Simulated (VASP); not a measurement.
Input:

```xyz
2
Lattice="1.7736 -3.1029 0.0000 1.7736 3.1029 0.0000 0.0000 0.0000 5.4794" Properties=species:S:1:pos:R:3 pbc="T T T"
Er     1.7736     1.0343     1.3699
Er     1.7736    -1.0343     4.1096
```

These are PBE GGA, VASP's PBE PAW potentials (set 64) (plane waves; VASP) values and carry that method's errors. Numerical set-up: 480 eV cut-off, 12×12×6 Γ-centred mesh, first-order Methfessel-Paxton smearing of 0.10 eV, potentials Er_3.

The 4f electrons are frozen in the core of the lanthanide potential, so 4f levels, which can set the real gap, and their magnetism are missing.

Question: Give the stress tensor in GPa (positive for a compressed cell).

Answer: 
```
1.30  0.00  0.00
0.00  0.56  0.00
0.00  0.00  1.35
```
The pressure is its mean diagonal, 1.07 GPa.

The compound is Er in the hcp structure. This cell was strained or had an atom moved on purpose.
